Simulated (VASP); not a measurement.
A convergence study with VASP on Lu (hcp): a few settings are varied, all else stays as given below, so the limit is that of these other settings. The cell's lengths are 1 % over those of the tabulated start and one atom is moved, so it is off equilibrium.

```yaml
crystal:
  lattice:
    - [1.76750, -3.06140, 0.00000]
    - [1.76750, 3.06140, 0.00000]
    - [0.00000, 0.00000, 5.60550]
  atoms:
    - { symbol: Lu, position: [0.33333, 0.66667, 0.25000] }
    - { symbol: Lu, position: [0.68381, 0.35048, 0.75000] }
```

Method: PBE GGA, VASP's PBE PAW potentials (set 64) (plane waves; VASP). The last row used: ADDGRID = .TRUE., 500 eV cut-off, 13×13×8 Γ-centred mesh, first-order Methfessel-Paxton smearing of 0.10 eV, potentials Lu_3.

```tsv
setting	E (eV/atom)	pressure (GPa)	largest force (eV/Å)	plane waves
ADDGRID = unset, ENCUT = 200, PREC = Low	-4.4398	-1.56	0.086	400
ADDGRID = unset, ENCUT = 200, PREC = Normal	-4.4381	-1.63	0.089	400
ADDGRID = .TRUE., ENCUT = 200, PREC = Normal	-4.4381	-1.63	0.088	400
ADDGRID = unset, ENCUT = 200, PREC = Accurate	-4.4381	-1.63	0.088	400
ADDGRID = .TRUE., ENCUT = 200, PREC = Accurate	-4.4381	-1.63	0.088	400
ADDGRID = unset, ENCUT = 300, PREC = Low	-4.4469	___	___	737
ADDGRID = unset, ENCUT = 300, PREC = Normal	-4.4460	-1.39	0.089	737
ADDGRID = .TRUE., ENCUT = 300, PREC = Normal	-4.4460	-1.39	0.089	737
ADDGRID = unset, ENCUT = 300, PREC = Accurate	-4.4460	-1.39	0.089	737
ADDGRID = .TRUE., ENCUT = 300, PREC = Accurate	-4.4460	-1.39	0.089	737
ADDGRID = unset, ENCUT = 400, PREC = Low	-4.4468	-1.34	0.087	1126
ADDGRID = unset, ENCUT = 400, PREC = Normal	-4.4466	-1.36	0.088	1126
ADDGRID = .TRUE., ENCUT = 400, PREC = Normal	-4.4466	-1.36	0.088	1126
ADDGRID = unset, ENCUT = 400, PREC = Accurate	-4.4466	-1.36	0.089	1126
ADDGRID = .TRUE., ENCUT = 400, PREC = Accurate	-4.4466	-1.36	0.088	1126
ADDGRID = unset, ENCUT = 500, PREC = Low	-4.4469	___	0.089	1568
ADDGRID = unset, ENCUT = 500, PREC = Normal	-4.4467	-1.36	0.089	1568
ADDGRID = .TRUE., ENCUT = 500, PREC = Normal	-4.4467	-1.36	0.089	1568
ADDGRID = unset, ENCUT = 500, PREC = Accurate	-4.4467	-1.36	0.089	1568
ADDGRID = .TRUE., ENCUT = 500, PREC = Accurate	-4.4467	-1.36	0.089	1568
```

What belongs in the gaps?

- ADDGRID = unset, ENCUT = 500, PREC = Low, pressure (GPa): -1.35
- ADDGRID = unset, ENCUT = 300, PREC = Low, pressure (GPa): -1.33
- ADDGRID = unset, ENCUT = 300, PREC = Low, largest force (eV/Å): 0.091

Left out are rungs that failed or repeat a setting and relaxations that didn't move; long series are thinned to 24 rows.

The compound is Lu in the hcp structure. The cell was not relaxed at this level, it is distorted from the ideal structure.
